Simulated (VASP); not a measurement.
Consider the following.

```xyz
3
Lattice="1.6771 -2.9049 0.0000 1.6771 2.9049 0.0000 0.0000 0.0000 5.9797" Properties=species:S:1:pos:R:3 pbc="T T T"
Ti     0.0000     0.0000     0.0000
S      1.6771     0.9683     1.3753
S      1.6771    -0.9683     4.6044
```

Level of theory: MS2 meta-GGA, VASP's PBE PAW potentials (set 64) (plane waves; VASP 6.6.1). Settings: 520 eV cut-off, 8×8×4 Γ-centred mesh, Gaussian smearing of 0.050 eV, potentials Ti_sv S.

Question: The ions and cell shape at fixed volume are relaxed. Which structure does the run end with?

Answer: 
```xyz
3
Lattice="1.7027 -2.9492 0.0000 1.7027 2.9492 0.0000 0.0000 0.0000 5.8013" Properties=species:S:1:pos:R:3 pbc="T T T"
Ti     0.0000     0.0000     0.0000
S      1.7027     0.9831     1.4079
S      1.7027    -0.9831     4.3934
```
Space group P-3m1 (164), at a tolerance of 0.03 Å.

Question: How much energy does the relaxation gain?

Answer: The energy (σ→0) changes by -21.0 meV/atom, in 7 ionic steps.

```
step  E(σ→0) (eV)  max force (eV/Å)  pressure (GPa)  volume (Å³)
----  -----------  ----------------  --------------  -----------
1        -34.2058             0.822            6.75        58.26
2        -34.2486             0.244            3.79        58.26
3        -34.2536             0.009            2.48        58.26
4        -34.2643             0.013            1.94        58.26
5        -34.2687             0.038            1.32        58.26
6        -34.2687             0.039            1.30        58.26
7        -34.2689             0.001            1.10        58.26
```

The compound is TiS2 in the 1T layered structure. This cell is one point of a volume scan, at 0.94 of the reference volume. Symmetry was kept, so distortions that lower it aren't found.
